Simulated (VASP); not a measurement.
VASP runs on AlAs share one base input (PBEsol GGA, plane waves, VASP's PBE PAW potentials (set 64)) and change the settings named in each case.

File KPOINTS:
```
Automatic mesh
0
Gamma
6 6 1
```

### POSCAR
```
AlAs
1.0
  4.1093170000   0.0000000000   0.0000000000
 -4.1093170000   4.1093170000   0.0000000000
  0.0000000000   0.0000000000  19.9327000000
Al As
4 4
Cartesian
  0.0000000000   0.0000000000   9.2569053416
 -2.0546585000   2.0546585000   6.4190071118
  0.0000000000   0.0000000000  14.9327018012
 -2.0546585000   2.0546585000  12.0948035714
  0.0000000000   2.0546585000   4.9999981988
  2.0546585000   0.0000000000   7.8378964286
  0.0000000000   2.0546585000  10.6757946584
  2.0546585000   0.0000000000  13.5136928882
```

### INCAR
```
# general
SYSTEM  = AlAs
PREC    = Accurate
ENCUT   = 300
LREAL   = F   # projection in real space or not
LASPH   = T

# electronic loop
EDIFF   = 1E-6   # SCF stop (eV)
NELM    = 100
ALGO    = Normal
LMAXMIX = 4

# smearing
ISMEAR  = -1   # Fermi-Dirac
SIGMA   = 0.1   # width (eV)

# functional
GGA     = PS   # PBEsol

# ions
ISIF    = 2   # forces and stress, cell fixed

# output
LWAVE   = F
LCHARG  = F

# other
LDIPOL  = T
IDIPOL  = 3
DIPOL   = 0.5 0.5 0.5
```

POTCAR, in this order: Al As (PBE.64 set). Program: vasp_std.

```json
[
 {"change": "base run", "E(σ→0) (eV/atom)": "-4.4894", "−TS (eV)": "-0.1681"},
 {"change": "SIGMA = 0.01", "E(σ→0) (eV/atom)": "-4.4890", "−TS (eV)": "-0.0019"},
 {"change": "ENCUT = 525", "E(σ→0) (eV/atom)": "-4.4912", "−TS (eV)": "-0.1681"},
 {"change": "KPOINTS 22×22×1 Γ-centred mesh", "E(σ→0) (eV/atom)": "-4.4897", "−TS (eV)": "-0.1691"},
 {"change": "NBANDS = 18", "E(σ→0) (eV/atom)": "-4.4894", "−TS (eV)": "-0.1681"},
 {"change": "KPOINTS 5×5×1 Γ-centred mesh shifted by (0.5, 0.5, 0)", "E(σ→0) (eV/atom)": "-4.4901", "−TS (eV)": "-0.1671"}
]
```
 Energies of different potentials or functionals have different zeros. The cell holds a wide vacuum, so values per volume refer to the whole cell.

The cell is an unrelaxed eight-layer (001) slab of zincblende AlAs with vacuum, slightly stretched in the plane. It is polar: one face ends in As, the other in Al.
